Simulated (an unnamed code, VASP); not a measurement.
# Ga2S3: VASP beside the unnamed code

Aim: how closely do two programs agree when they are given the same cell, functional and k mesh? The cell is taken from a series of runs on this material, whose earlier steps may have relaxed, scaled, displaced or heated it; both programs get it as it stands.

Main program and level: unnamed code; plane waves, with VASP 6.6.1 beside it; PBE, r2SCAN and PBE, spin-orbit coupling.

**1. Set-up**

The cell holds 5 atoms: 3 S and 2 Ga. Cell: a = 3.646 Å, b = 3.646 Å, c = 35.100 Å, α = 90.0°, β = 90.0°, γ = 120.0°. Vacuum lies along c.

**2. VASP: single point, PBE**

A single point takes one fixed geometry, so differences don't come from the geometry; what else differs is listed under the comparison.

Lines of VASP's logs that name or quote its potential files are left out.

Input file INCAR:

```
SYSTEM = Ga2S3
PREC = Accurate
ENCUT = 400
EDIFF = 1E-06
NELM = 120
ISMEAR = -1
SIGMA = 0.02
LREAL = .FALSE.
ALGO = Normal
GGA = PE
NBANDS = 28
LORBIT = 11
LWAVE = .FALSE.
LCHARG = .FALSE.
ISIF = 2
LDIPOL = .TRUE.
IDIPOL = 3
DIPOL = 0.5 0.5 0.499
LVHAR = .TRUE.
LASPH = .TRUE.
GGA_COMPAT = .FALSE.
EFERMI = MIDGAP
NELMDL = -8
KPAR = 2
```

Input file POSCAR:

```
Ga2S3
1.0
    3.6458057000      0.0000000000      0.0000000000
   -1.8229028500      3.1573603534      0.0000000000
    0.0000000000      0.0000000000     35.1000000000
S Ga
3 2
Direct
    1.0000000000      0.0000000000      0.5847783428
    0.3333333333      0.6666666667      0.4916661319
    1.0000000000      0.0000000000      0.4152216572
    0.3333333333      0.6666666667      0.5548184617
    0.6666666666      0.3333333334      0.4476090537
```

Input file KPOINTS:

```
Automatic mesh
0
Gamma
6 6 1
0 0 0
```

The projector-augmented-wave data sets are S and Ga_d (PBE family, release 64).

Launch:

```sh
mpirun -np 2 vasp_std
```

Numbers of over 12 decimals in the logs are rounded to 6 here.

The program printed:

```text
[banner, memory and clock lines left out]
running    2 mpi-ranks, on    1 nodes
 distrk:  each k-point on    1 cores,    2 groups
 distr:  one band on    1 cores,    1 groups

 POSCAR found type information on POSCAR S Ga
 POSCAR found :  2 types and       5 ions
 LDA part: xc-table for (Slater+PW92), standard interpolation
 POSCAR, INCAR and KPOINTS ok, starting setup
 FFT: planning ... GRIDC
 FFT: planning ... GRID_SOFT
 FFT: planning ... GRID
 WAVECAR not read
 entering main loop
       N       E                     dE             d eps       ncg     rms          rms(c)
DAV:   1     0.300733222927E+03    0.30073E+03   -0.16694E+04   456   0.114E+03
DAV:   2     0.207049309264E+02   -0.28003E+03   -0.27530E+03   536   0.267E+02
DAV:   3    -0.198327172064E+02   -0.40538E+02   -0.40269E+02   500   0.107E+02
DAV:   4    -0.220459025609E+02   -0.22132E+01   -0.22070E+01   564   0.280E+01
DAV:   5    -0.220811202006E+02   -0.35218E-01   -0.35190E-01   536   0.340E+00
DAV:   6    -0.220822758252E+02   -0.11556E-02   -0.11555E-02   612   0.623E-01
DAV:   7    -0.220822925978E+02   -0.16773E-04   -0.16772E-04   536   0.755E-02
DAV:   8    -0.220822930776E+02   -0.47975E-06   -0.47970E-06   596   0.125E-02    0.101E+01
DAV:   9    -0.211840581697E+02    0.89823E+00   -0.18613E+00   600   0.302E+01    0.737E+00
DAV:  10    -0.211653598339E+02    0.18698E-01   -0.13170E+00   536   0.836E+00    0.165E+00
DAV:  11    -0.211425764268E+02    0.22783E-01   -0.26098E-01   512   0.578E+00    0.117E+00
DAV:  12    -0.211412981045E+02    0.12783E-02   -0.35805E-02   504   0.125E+00    0.619E-01
DAV:  13    -0.211411194087E+02    0.17870E-03   -0.46161E-03   492   0.578E-01    0.209E-01
DAV:  14    -0.211411491892E+02   -0.29781E-04   -0.99796E-04   520   0.233E-01    0.495E-02
[...]
DAV:  20    -0.211415169923E+02   -0.42629E-04   -0.19388E-06   400   0.560E-03    0.709E-03
DAV:  21    -0.211415492172E+02   -0.32225E-04   -0.10805E-06   348   0.411E-03    0.364E-03
DAV:  22    -0.211415646050E+02   -0.15388E-04   -0.32017E-07   348   0.310E-03    0.125E-03
DAV:  23    -0.211415752158E+02   -0.10611E-04   -0.14101E-07   332   0.228E-03    0.104E-03
DAV:  24    -0.211415817459E+02   -0.65302E-05   -0.85535E-08   316   0.158E-03    0.624E-04
DAV:  25    -0.211415837866E+02   -0.20406E-05   -0.35719E-08   320   0.104E-03    0.831E-04
DAV:  26    -0.211415856834E+02   -0.18969E-05   -0.41498E-08   280   0.828E-04    0.314E-04
DAV:  27    -0.211415857175E+02   -0.34091E-07   -0.39342E-09   268   0.444E-04
   1 F= -.21141586E+02 E0= -.21141586E+02  d E =-.520602E-19
```

OUTCAR, selected parts (step 2):

```text
ion  position               nearest neighbor table
   1  0.000  0.000  0.585-   4 2.35   4 2.35   4 2.35
   2  0.333  0.667  0.492-   4 2.22   5 2.61   5 2.61   5 2.61
   3  0.000  0.000  0.415-   5 2.39   5 2.39   5 2.39
   4  0.333  0.667  0.555-   2 2.22   1 2.35   1 2.35   1 2.35
   5  0.667  0.333  0.448-   3 2.39   3 2.39   3 2.39   2 2.61   2 2.61   2 2.61

  LATTYP: Found a hexagonal cell.
 ALAT       =     3.6458057000
 C/A-ratio  =     9.6275015424

 Subroutine GETGRP returns: Found  6 space group operations
 (whereof  6 operations were pure point group operations)

The static configuration has the point symmetry C_3v.

 Found      7 irreducible k-points:

   k-points           NKPTS =      7   k-points in BZ     NKDIM =      7   number of bands    NBANDS=     28

   dimension x,y,z NGX =    24 NGY =   24 NGZ =  240
   dimension x,y,z NGXF=    48 NGYF=   48 NGZF=  480

   ENCUT  =  400.0 eV  29.40 Ry    5.42 a.u.   5.95  5.95 57.24*2*pi/ulx,y,z

   NELECT =      44.0000    total number of electrons

 k-points in reciprocal lattice and weights: Automatic mesh
   0.00000000  0.00000000  0.00000000       0.028
   0.16666667  0.00000000  0.00000000       0.167
   0.33333333 -0.00000000  0.00000000       0.167
   0.50000000  0.00000000  0.00000000       0.083
   0.16666667  0.16666667  0.00000000       0.167
   0.33333333  0.16666667  0.00000000       0.333
   0.33333333  0.33333333  0.00000000       0.056

 dipolmoment           0.000000      0.000000     -0.088545 electrons x Angstroem

 average (electrostatic) potential at core
       1 -95.2695       2 -94.1549       3 -93.8702       4 -74.0798       5 -73.2007

 E-fermi :  -2.7737

 k-point     1 :       0.0000    0.0000    0.0000
  band No.  band energies     occupation
    ...
     18      -4.6288      2.00000
     19      -3.9241      2.00000
     20      -3.9241      2.00000
     21      -3.7994      2.00000
     22      -3.7994      2.00000
     23      -1.9472      0.00000
     24      -0.6835      0.00000
     25       0.8798      0.00000
     26       1.3905      0.00000
     27       1.4422      0.00000
    ...

 k-point     2 :       0.1667    0.0000    0.0000
  band No.  band energies     occupation
    ...
     18      -5.6039      2.00000
     19      -4.7435      2.00000
     20      -4.6225      2.00000
     21      -4.3103      2.00000
     22      -3.6001      2.00000
     23      -1.0452      0.00000
     24      -0.2032      0.00000
     25       0.7269      0.00000
     26       1.6962      0.00000
     27       1.8685      0.00000
    ...

 k-point     3 :       0.3333   -0.0000    0.0000
  band No.  band energies     occupation
    ...
     18      -6.3296      2.00000
     19      -5.4741      2.00000
     20      -5.3539      2.00000
     21      -4.4261      2.00000
     22      -3.7425      2.00000
     23      -1.4660      0.00000
     24      -0.8961      0.00000
     25       0.2139      0.00000
     26       1.8694      0.00000
     27       2.5175      0.00000
    ...

  Total       -0.1060813     -0.1060813     -0.1407594     -0.0000000      0.0000000      0.0000000
  in kB       -0.4206536     -0.4206536     -0.5581656     -0.0000000      0.0000000      0.0000000
  external PRESSURE =      -0.4664909 kB  Pullay stress =       0.0000000 kB

  energy-cutoff  :      400.00
  volume of cell :      404.04
      direct lattice vectors                 reciprocal lattice vectors
     3.645805700  0.000000000  0.000000000     0.274287793  0.158360131  0.000000000
    -1.822902850  3.157360353  0.000000000     0.000000000  0.316720263  0.000000000
     0.000000000  0.000000000 35.100000000     0.000000000  0.000000000  0.028490028

 POSITION                                       TOTAL-FORCE (eV/Angst)
 -----------------------------------------------------------------------------------
      0.00000      0.00000     20.52572         0.000000      0.000000      0.008143
     -0.00000      2.10491     17.25748        -0.000000      0.000000      0.031385
      0.00000      0.00000     14.57428        -0.000000      0.000000     -0.004075
     -0.00000      2.10491     19.47413         0.000000      0.000000     -0.029336
      1.82290      1.05245     15.71108         0.000000     -0.000000     -0.006116
 -----------------------------------------------------------------------------------
    total drift:                                0.000000     -0.000002      0.000906

  FREE ENERGIE OF THE ION-ELECTRON SYSTEM (eV)
  ---------------------------------------------------
  free  energy   TOTEN  =       -21.1415857175 eV

  energy  without entropy=      -21.1415857175  energy(sigma->0) =      -21.14158572

 vacuum level on the upper side and lower side of the slab         1.807         3.199

 total charge
# of ion       s       p       d       tot
------------------------------------------
    1        1.344   2.373   0.000   3.718
    2        1.345   2.387   0.000   3.733
    3        1.352   2.352   0.000   3.704
    4        0.831   0.755  10.051  11.637
    5        0.777   0.649  10.055  11.480
--------------------------------------------------
tot          5.650   8.516  20.106  34.272

[... 3 further parts left out ...]
```

**3. The unnamed code: single point, PBE**

The unnamed code runs on its PAW soft_1 files.

The same cell, functional, mesh and smearing now go to the unnamed code, which takes its cutoff from its data sets.

Input file input.yaml:

```yaml
crystal:
  lattice:
    - [3.6458057, 0.0, 0.0]
    - [-1.82290285, 3.1573603534, 0.0]
    - [0.0, 0.0, 35.1]
  atoms:
    - { symbol: S, position: [0.0, 0.0, 0.5847783428] }
    - { symbol: Ga, position: [0.3333333333, 0.6666666667, 0.5548184617] }
    - { symbol: S, position: [0.3333333333, 0.6666666667, 0.4916661319] }
    - { symbol: Ga, position: [0.6666666667, 0.3333333333, 0.4476090537] }
    - { symbol: S, position: [0.0, 0.0, 0.4152216572] }
  periodic: [true, true, false]
kpoints:
  mp_grid: { grid: [6, 6, 1] }
  band_path:
    path:
      - [0, 0, 0]
      - [0.5, 0, 0]
      - [0.3333333333333, 0.3333333333333, 0]
      - [0, 0, 0]
    npoints: 10
hamiltonian:
  xc: pbe
  pseudopotentials: { kind: paw, paw: { folder: soft_1 } }
scf:
  occupations: { method: fermi_dirac, width: 0.02 }
  n_extra_bands: 5
output:
  eigenvalues: true
  write_density: true
  write_potential: true
  elf: true
  volumetric_format: npy
```

Launch:

```sh
dft run input.yaml --threads 4 --pin off --max-ram 17510MiB --backend cpu --events-out ev --progress --plain --runs-dir out
```

The program printed:

```text
scf.n_extra_bands = 5 over 22 filled bands (N_el = 44.0): the run solves 27 bands
Engine: dft, aarch64-unknown-linux-gnu
Pseudopotentials: kind: paw
Pseudopotential: S, paw, valence charge 6, recommended cutoff 420 eV (normal), soft_1/S.paw
Pseudopotential: Ga, paw, valence charge 13, recommended cutoff 420 eV (normal), soft_1/Ga.paw
Functional definition: PBE
  parameter kappa = 0.804
  parameter beta = 0.066725
  exchange = pbe_x(kappa = kappa, mu = beta*pi^2/3)
  correlation = pbe_c(beta = beta)
Crystal: 5 atoms, lattice volume = 404.040 Å³
Basis set: ecut = 420 eV, 7797 PW (Γ)
Bands: 27, of which v1, the nominal top of the filled ones, is band 22 counted from 1 (21 counted from 0)
Symmetry: 6 space group operations
Space group: P3m1 (ITA 156), of the structure as read, at distance tolerance 7.4e-5 Å
k-points: 7 of 36 (time reversal used)
Non-local potential: S, projectors of the file, l = 0: 2, l = 1: 2, l = 2: 1
Non-local potential: Ga, projectors of the file, l = 0: 2, l = 1: 2, l = 2: 3, l = 3: 1
PAW form: soft (Blöchl's): semilocal exchange-correlation on the pseudo side does not see the compensation charge
PAW one-centre angular grid: S, 110 points (default); XC on 64 Gauss nodes
PAW one-centre angular grid: Ga, 590 points (default); XC on 64 Gauss nodes
Initial density: superposition of atomic densities (neutral atoms: chi_scale 0, normalization atom)
Initial wavefunctions: pseudopotential atomic-orbital guess
Functional: x = pbe(κ = 0.804, μ = 0.219515), c = pbe(β = 0.066725)
SCF iter   1: F=—  HF=-10276.095305 eV  |F-HF|=—  |Δ(HF+E_count)|=         —  Δρ=2.53e-2  dr2=3.52e0  ethr=3.10e-3  ⟨swp⟩=14.9  Hψ=1512  notcnv=0
preconditioner: auto → Resta (q_TF=auto, 1.885 Å⁻¹)  ε∞=1.9  [insulator: Δε(μ)=2.481 eV  Ē_g=13.289 eV  σ=0.020 eV  W_gap=1.00  n_scr=20 (ndim 8)  ℏωp=12.3 eV  f_vac=0.721  D(μ)=0.00/eV (n_scr^D=0)  ε∞_Penn≈1.9  vacuum switching on, ρ_ref=1.3e-2 e/Å³]
SCF iter   2: F=—  HF=-10275.443927 eV  |F-HF|=—  |Δ(HF+E_count)|=   6.51e-1  Δρ=1.27e-2  dr2=2.40e0  ethr=3.10e-3  ⟨swp⟩=5.1  Hψ=532  notcnv=0  defer=7
SCF iter   3: F=—  HF=-10275.465162 eV  |F-HF|=—  |Δ(HF+E_count)|=   2.12e-2  Δρ=9.41e-3  dr2=2.14e0  ethr=3.10e-3  ⟨swp⟩=4.4  Hψ=350  notcnv=0  defer=6
SCF iter   4: F=—  HF=-10275.246593 eV  |F-HF|=—  |Δ(HF+E_count)|=   2.19e-1  Δρ=4.46e-3  dr2=7.69e-2  ethr=3.10e-3  ⟨swp⟩=3.4  Hψ=305  notcnv=0  defer=7
SCF iter   5: F=—  HF=-10275.242295 eV  |F-HF|=—  |Δ(HF+E_count)|=   4.30e-3  Δρ=1.08e-3  dr2=8.22e-3  ethr=1.75e-4  ⟨swp⟩=4.4  Hψ=447  notcnv=0  defer=7
SCF iter   6: F=—  HF=-10275.242104 eV  |F-HF|=—  |Δ(HF+E_count)|=   1.91e-4  Δρ=3.40e-4  dr2=1.44e-3  ethr=1.87e-5  ⟨swp⟩=4.9  Hψ=434  notcnv=0  defer=7
SCF iter   7: F=—  HF=-10275.241940 eV  |F-HF|=—  |Δ(HF+E_count)|=   1.64e-4  Δρ=1.45e-4  dr2=6.64e-5  ethr=3.28e-6  ⟨swp⟩=3.3  Hψ=350  notcnv=0  defer=7
SCF iter   8: F=—  HF=-10275.242007 eV  |F-HF|=—  |Δ(HF+E_count)|=   6.74e-5  Δρ=3.82e-5  dr2=1.94e-5  ethr=1.51e-7  ⟨swp⟩=3.4  Hψ=470  notcnv=0  defer=7
SCF iter   9: F=—  HF=-10275.242009 eV  |F-HF|=—  |Δ(HF+E_count)|=   1.96e-6  Δρ=1.63e-5  dr2=1.45e-6  ethr=4.40e-8  ⟨swp⟩=2.1  Hψ=354  notcnv=0  defer=7
SCF iter  10: F=—  HF=-10275.242010 eV  |F-HF|=—  |Δ(HF+E_count)|=   8.28e-7  Δρ=6.59e-6  dr2=2.16e-7  ethr=3.29e-9  ⟨swp⟩=3.0  Hψ=429  notcnv=0  defer=7
SCF iter  11: F=-10275.242010 eV  HF=-10275.242010 eV  |F-HF|=3.87e-9  |Δ(HF+E_count)|=   9.31e-8  Δρ=1.43e-6  dr2=1.60e-8  ethr=2.27e-10  ⟨swp⟩=16.9  Hψ=970  notcnv=0
SCF 1 converged in 11 iterations: F = -10275.242010 eV  dr2 = 1.60e-8
  greatest PAW one-centre occupation: 0.996 electrons in one spin orbital (limit 2), on the Ga atom at site 3 (counted from 0), in its partial waves of l = 2
NSCF: frozen V_eff on 31 k-points
WARN: The output density's exchange-correlation potential varies sharply where the density is thin. Do not read a vacuum level from v_tot or v_xc, or from such a field of the output density. On a cell that repeats whose density bears no net charge and no dipole along the vacuum's axis use v_es (v_loc + v_h of the components); under efield.dipole_correction with no amplitude use v_es + v_field, which holds any externa [...]
SCF converged after 11 iterations
Free energy (F): -10275.242010 eV
Harris-Foulkes:  -10275.242010 eV  (|F-HF|=3.87e-9)
Internal energy: -10275.242010 eV  (E = F + TS)
E sigma→0 (E₀):  -10275.242010 eV
Fermi energy:    -5.279581 eV
--- Per-component energies (eV) ---
  E_band       = -684.335845
  E_kinetic    = 537.954787
  E_local      = -98898.530027  (includes V_loc(G=0)·N_el)
  E_nonlocal   = -78.545577
  E_hartree    = 49482.721977
  E_xc         = -390.831538
  E_vxc        = -356.891634  (∫ρ·V_xc dr)
  E_paw        = -5814.806681  (= ΣΔE_a)
  E_vpaw       = -853.771655  (= ΣTr[D̂ρ^β])
  E_aug_tail   = -0.000422  (compensation charges beyond the density's cutoff)
  E_ewald      = 44886.795469
  E_smearing   = -0.000000  (= −TS)
  E_closure    = -0.000000  (closes the sum)
  Σ components = -10275.242010   (vs F -10275.242010, Δ=0.00e0)
--- Band table (eV; the first three rows and the last of 7) ---
  k-point 0: bands = [... 18 lower, -6.4486, -6.4486, -6.3178, -6.3178, -4.4746, -3.2067, -1.6441 (-1.6441°), -1.1248, ... 1 higher]
  k-point 1: bands = [... 18 lower, -7.2608, -7.1446, -6.8269, -6.1204, -3.5697, -2.7254, -1.8003 (-1.8003°), -0.8297, ... 1 higher]
  k-point 2: bands = [... 18 lower, -7.9891, -7.8760, -6.9382, -6.2622, -3.9867, -3.4186, -2.3134, -0.6630, ... 1 higher]
  k-point 6: bands = [... 18 lower, -8.7531, -8.4566, -7.9700, -6.4649, -3.5364, -2.8322, -1.3622, -0.3731, ... 1 higher]
  ° read free of the cell's end (the report's vacuum.weakly_bound_levels)
```

Elapsed: 7 s, on 4 threads of Arm Neoverse V2, shared host; peak memory 0.63 GiB.

In the SCF lines HF is the Harris–Foulkes energy and dr2 the Hartree energy of the density residual, in eV; the loop may stop once dr2 is under the threshold and the program's other checks hold. Hψ counts applications of the Hamiltonian.

**4. Side by side**

Known differences besides the potentials themselves: the unnamed code cuts the interaction across the vacuum, VASP repeats the sheet with a dipole correction (LDIPOL); the cutoff is 420 eV in the unnamed code and 400 eV in VASP. Total energies have different zeros and are not compared.

Both answers:

```tsv
quantity	unnamed code	VASP	difference
gap on the k mesh (eV)	1.646	1.653	-0.007
```

A gap on the mesh is an upper bound, since the band edges may lie between its points. Where the cell holds vacuum, a pressure given here is an average over it and none of the material.

**5. The unnamed code: single point, r2SCAN**

A single point takes one fixed geometry, so differences don't come from the geometry; what else differs is listed under the comparison.

The cell is taken from a series of runs on this material, whose earlier steps may have relaxed, scaled, displaced or heated it; both programs get it as it stands.

Input file input.yaml:

```yaml
crystal:
  lattice:
    - [3.6458057, 0.0, 0.0]
    - [-1.82290285, 3.1573603534, 0.0]
    - [0.0, 0.0, 35.1]
  atoms:
    - { symbol: S, position: [0.0, 0.0, 0.5847783428] }
    - { symbol: Ga, position: [0.3333333333, 0.6666666667, 0.5548184617] }
    - { symbol: S, position: [0.3333333333, 0.6666666667, 0.4916661319] }
    - { symbol: Ga, position: [0.6666666667, 0.3333333333, 0.4476090537] }
    - { symbol: S, position: [0.0, 0.0, 0.4152216572] }
  periodic: [true, true, false]
kpoints:
  mp_grid: { grid: [9, 9, 1] }
  band_path:
    path:
      - [0.0, 0.0, 0.0]
      - [0.5, 0.0, 0.0]
      - [0.3333333333, 0.3333333333, 0.0]
      - [0.15, 0.0, 0.0]
    npoints: 1
hamiltonian:
  xc: r2scan
  pseudopotentials: { kind: paw, paw: { folder: soft_1 } }
scf:
  occupations: { method: fixed }
  n_extra_bands: 5
output:
  eigenvalues: true
```

The program printed:

```text
[...]
Crystal: 5 atoms, lattice volume = 404.040 Å³
Basis set: ecut = 500 eV, 10363 PW (Γ), exchange–correlation on 108×108×1024 points (64 copies of the dense FFT grid, shifted against one another)
Bands: 27, of which v1, the nominal top of the filled ones, is band 22 counted from 1 (21 counted from 0)
Symmetry: 6 space group operations
[...]
k-points: 12 of 81 (time reversal used)
[...]
k-point 1: bands = [... 18 lower, -7.3767, -7.1816, -6.9080, -6.4448, -3.7410, -2.5531 (-2.5531°), -1.5187 (-1.5187°), -0.8011, ... 1 higher]
  k-point 2: bands = [... 18 lower, -7.8930, -7.7498, -7.1999, -6.4546, -3.4609, -2.7756, -1.8116 (-1.8116°), -0.4142, ... 1 higher]
  k-point 11: bands = [... 18 lower, -9.1295, -8.8515, -8.3053, -6.7524, -3.5154, -2.7342, -1.2424, -0.2024, ... 1 higher]
  ° read free of the cell's end (the report's vacuum.weakly_bound_levels)
[key lines of the parts left out:]
SCF converged after 10 iterations
Free energy (F): -10301.606592 eV
Fermi energy:    -6.444813 eV
```

Elapsed: 12 s, on 4 threads of Arm Neoverse V2, shared host; peak memory 1.2 GiB.

(Part 1 of 2 ends here.)

[Lines on the potential files, build, host, timing and source positions are cut from VASP's logs without a mark.]

[Logs are printed without paths, hosts, clocks, repeated set-up lines and the standing remarks that a program may print on its own settings, such as how far it seeks lower states.]

[Hosts, paths, dates, database ids (printed as entryN), source tags and the programs' standing remarks are cut or masked in the printed files.]

[VASP runs that did not converge can be left out without a line of their own.]
